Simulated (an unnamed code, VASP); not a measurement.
## In2SeS (an interface model) in VASP and in the unnamed code

INCAR

```
SYSTEM = In2SeS
PREC = Accurate ; ENCUT = 520
EDIFF = 1E-6 ; ISMEAR = 0
SIGMA = 0.04 ; LREAL = .FALSE.
LASPH = .TRUE. ; NELM = 100
ALGO = Fast ; ISIF = 2
LWAVE = .FALSE. ; LCHARG = .FALSE.
LDIPOL = .TRUE. ; IDIPOL = 3
DIPOL = 0.5 0.5 0.501 ; GGA = PS
NBANDS = 48
```

File KPOINTS:

```
Automatic mesh
0
G
  12 12 1
  0 0 0
```

Contents of POSCAR:

```
In2SeS
1.0
    3.8924619657      0.0000000000      0.0000000000
   -1.9462309829      3.3709709455      0.0000000000
    0.0000000000      0.0000000000     28.7600000000
Se In S
2 4 2
Direct
    0.6666666667      0.3333333333      0.2678302487
    0.6666666667      0.3333333333      0.4563511750
    0.3333333333      0.6666666667      0.3142505151
    0.3333333333      0.6666666667      0.4100597258
    0.3333333333      0.6666666667      0.5925024624
    0.3333333333      0.6666666667      0.6887928195
    0.0000000000      0.0000000000      0.5524540917
    0.0000000000      0.0000000000      0.7288855263
```

Input for the unnamed code:

```yaml
crystal:
  lattice:
    - [3.8924619657, 0.0, 0.0]
    - [-1.9462309829, 3.3709709455, 0.0]
    - [0.0, 0.0, 28.76]
  atoms:
    - { symbol: Se, position: [0.6666666667, 0.3333333333, 0.2678302487] }
    - { symbol: In, position: [0.3333333333, 0.6666666667, 0.3142505151] }
    - { symbol: In, position: [0.3333333333, 0.6666666667, 0.4100597258] }
    - { symbol: Se, position: [0.6666666667, 0.3333333333, 0.456351175] }
    - { symbol: S, position: [0.0, 0.0, 0.5524540917] }
    - { symbol: In, position: [0.3333333333, 0.6666666667, 0.5925024624] }
    - { symbol: In, position: [0.3333333333, 0.6666666667, 0.6887928195] }
    - { symbol: S, position: [0.0, 0.0, 0.7288855263] }
basis:
  ecutwfc: 420
kpoints:
  mp_grid: { grid: [12, 12, 1] }
hamiltonian:
  xc: pbesol
scf:
  occupations: { method: gaussian, width: 0.04 }
  n_extra_bands: 8
  max_iter: 160
output:
  forces: true
  eigenvalues: true
efield:
  axis: 3
  dipole_correction: true
```

Alike in both runs: task single point; functional PBEsol; k mesh 12 × 12 × 1; occupations gaussian, width 0.04 eV; no spin polarisation.

```csv
,VASP,unnamed code
version,VASP 6.6.1,unnamed code
potentials or method,"VASP PAW PBE potentials, release 64 (Se, In_d, S)","scalar-relativistic, plane waves, PAW"
plane-wave cutoff (eV),520,420
valence electrons in the cell,76,96
```

```csv
,VASP,unnamed code,unnamed code less VASP
gap on the k mesh at the Fermi level (eV),1.17,1.16,-0.008
least direct gap on the mesh (eV),1.24,1.23,-0.008
rms of the force components (eV/Å),0.021,0.016,-0.0048
```

The two sets of potentials don't hold the same shells in valence.

Caveats: the PAW data sets were made with another functional, which shifts forces and pressure a little (VASP); spin-orbit coupling is left out, which moves the levels of the heavy elements.

How long it took:

|  | VASP | unnamed code |
| --- | --- | --- |
| wall time | not given | 23 s |
| run on | 1 core | 2 threads |
| processor | Intel Xeon 6975P-C (Granite Rapids) | Intel Xeon Platinum 8259CL (Skylake/Cascade Lake) |
| launch command | `mpirun -np 1 vasp_std > vasp.out` | `dft run input.yaml --threads 2 --pin off --max-ram 5120MiB --backend cpu --events-out ev --progress --plain --runs-dir out` |

Each time is that of a single run on a shared host, so it is rough. A time includes anything else that the run computed. The unnamed code was a development build. These times show the scale of the cost.
